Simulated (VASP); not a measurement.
# LaBi (rocksalt type) (Fm-3m) in VASP: further runs, part 2 of 2

VASP 6.6.1. The steps go on from the part before.

**3. Single point, PBEsol**

INCAR reads:

```
PREC = Accurate ; ENCUT = 520
EDIFF = 1E-7 ; ISMEAR = -1
SIGMA = 0.08 ; LREAL = F
LASPH = T ; NELM = 80
ALGO = Normal ; ISIF = 2
LWAVE = F ; LCHARG = F
GGA = PS ; NBANDS = 20
```

KPOINTS reads:

```
Automatic mesh
0
Gamma
  12 12 12
```

POSCAR reads:

```
LaBi
1.0
    0.0000000000      2.9709852893      2.9709852893
    2.9709852893      0.0000000000      2.9709852893
    2.9709852893      2.9709852893      0.0000000000
La Bi
1 1
Direct
    0.0000000000      0.0000000000      0.0000000000
    0.5000000000      0.5000000000      0.5000000000
```

Potentials or basis: VASP PAW PBE potentials, release 64 (La, Bi_d).

Started as:

```sh
> cat potpaw_PBE.64/La/POTCAR potpaw_PBE.64/Bi_d/POTCAR > POTCAR
> mpirun -np 1 vasp_std > vasp.out
```

OUTCAR:

```text
PREC = Accurate
   ENCUT = 520
   EDIFF = 1E-7
   ISMEAR = -1
   LREAL = F
   LASPH = T
   NELM = 80
   ISIF = 2
   GGA = PS

 ion  position               nearest neighbor table
   1  0.000  0.000  0.000-   2 2.97   2 2.97   2 2.97   2 2.97   2 2.97   2 2.97
   2  0.500  0.500  0.500-   1 2.97   1 2.97   1 2.97   1 2.97   1 2.97   1 2.97

  LATTYP: Found a face centered cubic cell.
 ALAT       =     5.9419705786

  Lattice vectors:

 A1 = (   0.0000000000,   2.9709852893,   2.9709852893)
 A2 = (   2.9709852893,   0.0000000000,   2.9709852893)
 A3 = (   2.9709852893,   2.9709852893,   0.0000000000)

Analysis of symmetry for initial positions (statically):
=====================================================================
 Subroutine PRICEL returns:
 Original cell was already a primitive cell.

 Routine SETGRP: Setting up the symmetry group for a
 face centered cubic supercell.

 Subroutine GETGRP returns: Found 48 space group operations
 (whereof 48 operations were pure point group operations)
 out of a pool of 48 trial point group operations.

The static configuration has the point symmetry O_h .

Analysis of symmetry for dynamics (positions and initial velocities):
=====================================================================
 Subroutine PRICEL returns:
 Original cell was already a primitive cell.

 Routine SETGRP: Setting up the symmetry group for a
 face centered cubic supercell.

 Subroutine GETGRP returns: Found 48 space group operations
 (whereof 48 operations were pure point group operations)
 out of a pool of 48 trial point group operations.

The dynamic configuration has the point symmetry O_h .

 Subroutine INISYM returns: Found 48 space group operations
 (whereof 48 operations are pure point group operations),
 and found     1 'primitive' translations

----------------------------------------------------------------------------------------

                                     Primitive cell

  volume of cell :      52.4483

  direct lattice vectors                    reciprocal lattice vectors
     0.000000000  2.970985289  2.970985289    -0.168294337  0.168294337  0.168294337
     2.970985289  0.000000000  2.970985289     0.168294337 -0.168294337  0.168294337
     2.970985289  2.970985289  0.000000000     0.168294337  0.168294337 -0.168294337

  length of vectors
     4.201607690  4.201607690  4.201607690     0.291494343  0.291494343  0.291494343

  position of ions in fractional coordinates (direct lattice)
     0.000000000  0.000000000  0.000000000
     0.500000000  0.500000000  0.500000000

  ion indices of the primitive-cell ions
   primitive index   ion index
                 1           1
                 2           2

----------------------------------------------------------------------------------------

 KPOINTS: Automatic mesh

Automatic generation of k-mesh.
 Grid dimensions read from file:
 generate k-points for:   12   12   12

 Generating k-lattice:

  Cartesian coordinates                     Fractional coordinates (reciprocal lattice)
    -0.014024528  0.014024528  0.014024528     0.083333333  0.000000000  0.000000000
     0.014024528 -0.014024528  0.014024528     0.000000000  0.083333333  0.000000000
     0.014024528  0.014024528 -0.014024528     0.000000000  0.000000000  0.083333333

  Length of vectors
     0.024291195  0.024291195  0.024291195

  Shift w.r.t. Gamma in fractional coordinates (k-lattice)
     0.000000000  0.000000000  0.000000000

 Subroutine IBZKPT returns following result:
 ===========================================

 Found     72 irreducible k-points:

 Following reciprocal coordinates:
            Coordinates               Weight
  0.000000  0.000000  0.000000      1.000000
  0.083333  0.000000  0.000000      8.000000
  0.166667  0.000000  0.000000      8.000000
  0.250000  0.000000  0.000000      8.000000
  0.333333  0.000000  0.000000      8.000000
  0.416667  0.000000  0.000000      8.000000
[... 16 lines left out ...]
  0.500000  0.166667  0.000000     24.000000
 -0.416667  0.166667  0.000000     24.000000
 [... further k-points ...]
   k-points           NKPTS =     72   k-points in BZ     NKDIM =     72   number of bands    NBANDS=     20
   number of dos      NEDOS =    301   number of ions     NIONS =      2
   total plane-waves  NPLWV =  32768
   dimension x,y,z NGX =    32 NGY =   32 NGZ =   32
   dimension x,y,z NGXF=    64 NGYF=   64 NGZF=   64
   ions per type =               1   1
   NGX,Y,Z   is equivalent  to a cutoff of  12.66, 12.66, 12.66 a.u.
   NGXF,Y,Z  is equivalent  to a cutoff of  25.32, 25.32, 25.32 a.u.
 SYSTEM =  unknown system
   PREC   = accura    normal or accurate (medium, high low for compatibility)
   ISTART =      0    job   : 0-new  1-cont  2-samecut
   ICHARG =      2    charge: 1-file 2-atom 10-const
   ISPIN  =      1    spin polarized calculation?
   LNONCOLLINEAR =      F non collinear calculations
   LSORBIT =      F    spin-orbit coupling
   LASPH  =      T    aspherical Exc in radial PAW
   ENCUT  =  520.0 eV  38.22 Ry    6.18 a.u.   7.81  7.81  7.81*2*pi/ulx,y,z
   NELM   =     80;   NELMIN=  2; NELMDL= -5     # of ELM steps
   EDIFF  = 0.1E-06   stopping-criterion for ELM
   LREAL  =      F    real-space projection
   EDIFFG = 0.1E-05   stopping-criterion for IOM
   NSW    =      0    number of steps for IOM
   IBRION =     -1    ionic relax: 0-MD 1-quasi-New 2-CG
   NFREE  =      0    steps in history (QN), initial steepest desc. (CG)
   ISIF   =      2    stress and relaxation
   ISYM   =      2    0-nonsym 1-usesym 2-fastsym
   POTIM  = 0.5000    time-step for ionic-motion
   TEBEG  =    0.0;   TEEND  =   0.0 temperature during run
   PSTRESS=    0.0 pullay stress
   NELECT =      26.0000    total number of electrons
   NUPDOWN=      -1.0000    fix difference up-down
   EMIN   =  10.00;   EMAX   =-10.00  energy-range for DOS
   EFERMI =   0.00;   METHOD = LEGACY
   ISMEAR =    -1;   SIGMA  =   0.08  broadening in eV -4-tet -1-fermi 0-gaus
   EFERMI_NEDOS =   21; number of points for ismear=-14 and -15
   IALGO  =     38    algorithm
   IMIX   =      4    mixing-type and parameters
     AMIX     =   0.40;   BMIX     =  1.00
     AMIX_MAG =   1.60;   BMIX_MAG =  1.00
  volume/ion in A,a.u.               =      26.22       176.97
  Fermi-wavevector in a.u.,A,eV,Ry     =   1.295653  2.448430 22.840335  1.678717
  Thomas-Fermi vector in A             =   2.427159
   LORBIT       =      0    0 simple, 1 ext, 2 COOP (PROOUT), +10 PAW based schemes
   GGA     = PS    functional components
   LHFCALC =     F    Hartree Fock is set to
   AEXX    =    0.0000 exact exchange contribution
   IVDW    =     0    specifies the selected vdW correction
   LEPSILON=     F    determine dielectric tensor
   LRPA    =     F    only Hartree local field effects (RPA)
 non-spin polarized calculation
  energy-cutoff  :      520.00
  volume of cell :       52.45
 maximum number of plane-waves:      1428
   NGX = 15   NGY = 15   NGZ = 15

 number of electron      26.0000007 magnetization

 Free energy of the ion-electron system (eV)
  ---------------------------------------------------
  ext. energy  EPLUGINS =         0.00000000
  ---------------------------------------------------
  free energy    TOTEN  =       -10.52558052 eV

  energy without entropy =      -10.51646032  energy(sigma->0) =      -10.52102042

 E-fermi :  10.2329     XC(G=0): -11.1257

 val. band max:       10.2143469585   @ k =   0.4167   0.4167   0.0000
 cond. band min:      10.2390625468   @ k =   0.0833   0.0000   0.0000
 fundamental gap:      0.0247155883
 Fermi energy:        10.2329145907

 k-point     1 :       0.0000    0.0000    0.0000
  band No.  band energies     occupation
      1     -21.7209      2.00000
      2     -11.9438      2.00000
      3     -11.9438      2.00000
      4     -11.8305      2.00000
      5     -11.8305      2.00000
      6     -11.8305      2.00000
[... 12 lines left out ...]
     19      12.7531      0.00000
     20      13.5284      0.00000
[... 507 lines left out ...]
 k-point    24 :      -0.4167    0.1667    0.0000
  band No.  band energies     occupation
      1     -21.6337      2.00000
      2     -12.0082      2.00000
      3     -11.9737      2.00000
      4     -11.8296      2.00000
      5     -11.8096      2.00000
      6     -11.8041      2.00000
[... 12 lines left out ...]
     19      13.4728      0.00000
     20      13.5017      0.00000

 [... further k-points ...]

------------------------ aborting loop because EDIFF is reached ----------------------------------------

  FORCE on cell =-STRESS in cart. coord.  units (eV):
  Direction    XX          YY          ZZ          XY          YZ          ZX
  --------------------------------------------------------------------------------------
  -------------------------------------------------------------------------------------
  Total        9.4636202      9.4636202      9.4636202      0.0000000     -0.0000000      0.0000000
  in kB      289.0922084    289.0922084    289.0922084      0.0000000     -0.0000000      0.0000000
  external PRESSURE =     289.0922084 kB  Pullay stress =       0.0000000 kB

 VOLUME and BASIS-vectors are now :
 -----------------------------------------------------------------------------
  energy-cutoff  :      520.00
  volume of cell :       52.45
      direct lattice vectors                 reciprocal lattice vectors
     0.000000000  2.970985289  2.970985289    -0.168294337  0.168294337  0.168294337
     2.970985289  0.000000000  2.970985289     0.168294337 -0.168294337  0.168294337
     2.970985289  2.970985289  0.000000000     0.168294337  0.168294337 -0.168294337

 POSITION                                       TOTAL-FORCE (eV/Angst)
 -----------------------------------------------------------------------------------
      0.00000      0.00000      0.00000        -0.000000     -0.000000      0.000000
      2.97099      2.97099      2.97099         0.000000      0.000000      0.000000
 -----------------------------------------------------------------------------------
    total drift:                                0.000000     -0.000000      0.000000

  FREE ENERGIE OF THE ION-ELECTRON SYSTEM (eV)
  ---------------------------------------------------
  free  energy   TOTEN  =       -10.5255805242 eV

  energy  without entropy=      -10.5164603183  energy(sigma->0) =      -10.52102042
```

OSZICAR:

```text
N       E                     dE             d eps       ncg     rms          rms(c)
DAV:   1     0.261910574679E+03    0.26191E+03   -0.11586E+04  3072   0.200E+03
DAV:   2     0.230717001553E+02   -0.23884E+03   -0.22576E+03  3088   0.359E+02
DAV:   3    -0.853596642844E+01   -0.31608E+02   -0.29816E+02  3712   0.158E+02
DAV:   4    -0.106136437808E+02   -0.20777E+01   -0.20530E+01  5360   0.366E+01
DAV:   5    -0.106771442393E+02   -0.63500E-01   -0.63435E-01  4224   0.513E+00    0.431E+00
DAV:   6    -0.105693411672E+02    0.10780E+00   -0.17378E-01  5384   0.547E+00    0.257E+00
DAV:   7    -0.105250616534E+02    0.44280E-01   -0.64224E-02  4856   0.323E+00    0.523E-01
DAV:   8    -0.105246341011E+02    0.42755E-03   -0.89976E-03  4740   0.870E-01    0.136E-01
DAV:   9    -0.105251858781E+02   -0.55178E-03   -0.19327E-03  4272   0.288E-01    0.609E-02
DAV:  10    -0.105253162514E+02   -0.13037E-03   -0.34344E-04  5312   0.102E-01    0.570E-02
DAV:  11    -0.105254585940E+02   -0.14234E-03   -0.30763E-04  4068   0.109E-01    0.358E-02
DAV:  12    -0.105255546336E+02   -0.96040E-04   -0.17475E-03  3788   0.224E-01    0.320E-02
DAV:  13    -0.105255789862E+02   -0.24353E-04   -0.26801E-04  5084   0.113E-01    0.216E-03
DAV:  14    -0.105255803054E+02   -0.13191E-05   -0.11361E-05  4644   0.153E-02    0.194E-03
DAV:  15    -0.105255805751E+02   -0.26976E-06   -0.26231E-06  5244   0.874E-03    0.989E-04
DAV:  16    -0.105255805242E+02    0.50886E-07   -0.16419E-07  3520   0.240E-03
   1 F= -.10525581E+02 E0= -.10521020E+02  d E =-.912021E-02
```

Run time: 44 s. Hardware: 1 thread of Intel Xeon 6975P-C (Granite Rapids), shared host; peak memory 0.24 GiB.

Results:

```yaml
Free_energy: -10.5256 eV
Pressure: 28.9 GPa
Band_gap_on_the_k_mesh: zero (bands 13 and 14 overlap by 0.70 eV)
```

Levels at points of the mesh, in eV from the Fermi level:
| k point | band 9 | band 10 | band 11 | band 12 | band 13 | band 14 | band 15 | band 16 | band 17 | band 18 |
| --- | --- | --- | --- | --- | --- | --- | --- | --- | --- | --- |
| (0.00, 0.00, 0.00) | -15.67 | -11.41 | 0.42 | 0.42 | 0.42 | 1.08 | 1.08 | 1.08 | 2.29 | 2.52 |
| (0.50, 0.00, 0.00) | -15.49 | -8.98 | -4.27 | -2.38 | -2.38 | 2.22 | 2.77 | 2.77 | 3.18 | 3.18 |
| (0.50, 0.50, 0.00) | -15.95 | -10.99 | -1.24 | -1.00 | 0.07 | 0.07 | 2.81 | 2.90 | 2.98 | 2.98 |

Caveat: the cell stands under pressure; the PAW data sets were made with another functional, which shifts forces and pressure a little; spin-orbit coupling is left out, which moves the levels of the heavy elements.

**4. Single point, PBEsol**

INCAR reads:

```
  PREC = Accurate
  ENCUT = 520
  EDIFF = 1E-6
  ISMEAR = -1
  SIGMA = 0.08
  LREAL = False
  LASPH = True
  NELM = 80
  ALGO = Normal
  ISIF = 2
  LWAVE = False
  LCHARG = False
  GGA = PS
  NBANDS = 20
```

KPOINTS is that of step 3.

POSCAR reads:

```
LaBi
1.0
    0.0000000000      2.9713270649      2.9713270649
    2.9713270649      0.0000000000      2.9713270649
    2.9713270649      2.9713270649      0.0000000000
La Bi
1 1
Direct
    0.0000000000      0.0000000000      0.0000000000
    0.5000000000      0.5000000000      0.5000000000
```

Started as:

```sh
> cat potpaw_PBE.64/La/POTCAR potpaw_PBE.64/Bi_d/POTCAR > POTCAR
> mpirun -np 1 vasp_std > vasp.out
```

It took 36 s on 1 thread of Intel Xeon 6975P-C (Granite Rapids), shared host; peak memory 0.24 GiB.

It converged, with:

```
Free energy            : -10.5289 eV
Pressure               : 28.9 GPa
Band gap on the k mesh : zero (bands 13 and 14 overlap by 0.70 eV)
```

Levels at points of the mesh, in eV from the Fermi level:
```
           k point  band 9  band 10  band 11  band 12  band 13  band 14  band 15  band 16  band 17  band 18
(0.00, 0.00, 0.00)  -15.67   -11.41     0.42     0.42     0.42     1.08     1.08     1.08     2.29     2.52
(0.50, 0.00, 0.00)  -15.49    -8.98    -4.27    -2.38    -2.38     2.22     2.77     2.77     3.18     3.18
(0.50, 0.50, 0.00)  -15.95   -10.98    -1.24    -1.00     0.07     0.07     2.81     2.90     2.98     2.98
```

Caveat: the cell stands under pressure; the PAW data sets were made with another functional, which shifts forces and pressure a little; spin-orbit coupling is left out, which moves the levels of the heavy elements.

**5. Single point, PBEsol**

This run uses another cell than the first one, of 35.21 Å³/atom.

INCAR reads:

```
ALGO = Normal
EDIFF = 1E-7
ENCUT = 520
GGA = PS
ISIF = 2
ISMEAR = -1
LASPH = T
LCHARG = F
LREAL = F
LWAVE = F
NBANDS = 20
NELM = 100
PREC = Accurate
SIGMA = 0.08
```

KPOINTS reads:

```
k-points
0
Gamma
  11 11 11
```

POSCAR reads:

```
LaBi
1.0
    0.0000000000      3.2775892987      3.2775892987
    3.2775892987      0.0000000000      3.2775892987
    3.2775892987      3.2775892987      0.0000000000
La Bi
1 1
Direct
    0.0000000000      0.0000000000      0.0000000000
    0.5000000000      0.5000000000      0.5000000000
```

Started as:

```sh
> cat potpaw_PBE.64/La/POTCAR potpaw_PBE.64/Bi_d/POTCAR > POTCAR
> mpirun -np 1 vasp_std > vasp.out
```

Run time: 47 s. Hardware: 1 thread of Intel Xeon 6975P-C (Granite Rapids), shared host; peak memory 0.26 GiB.

The run converged. Its results:

```
Free energy            : -11.7819 eV
Pressure               : -0.1 GPa
Band gap on the k mesh : zero (bands 13 and 14 overlap by 0.54 eV)
```

Levels at points of the mesh, in eV from the Fermi level:
| k point | band 11 | band 12 | band 13 | band 14 | band 15 | band 16 |
| --- | --- | --- | --- | --- | --- | --- |
| (0.00, 0.00, 0.00) | 0.24 | 0.24 | 0.24 | 1.17 | 1.17 | 1.17 |

Caveat: the PAW data sets were made with another functional, which shifts forces and pressure a little; spin-orbit coupling is left out, which moves the levels of the heavy elements.

**6. Overview**

| cell | k mesh | gap on the mesh (eV) | pressure (GPa) |
| --- | --- | --- | --- |
| a = 4.204 Å, angles 60.0°, 2 atoms | 12 × 12 × 12 | none | 28.7 |
| a = 4.202 Å, angles 60.0°, 2 atoms | 12 × 12 × 12 | none | 28.9 |
| a = 4.635 Å, angles 60.0°, 2 atoms | 11 × 11 × 11 | none | -0.1 |

Alike in all rows: task single point; level PBEsol; potentials or basis VASP PAW PBE potentials, release 64 (La, Bi_d); no spin polarisation; cutoff (eV) 520; smearing fermi-dirac 0.08 eV.

Caveats: the PAW data sets were made with another functional, which shifts forces and pressure a little; spin-orbit coupling is left out, which moves the levels of the heavy elements; the cell stands under pressure (at least some runs).

Total energies depend on the potentials used, so only differences within one code and one set of settings carry meaning.

The gap in the log of VASP goes by the Fermi energy; the results here count the filled bands.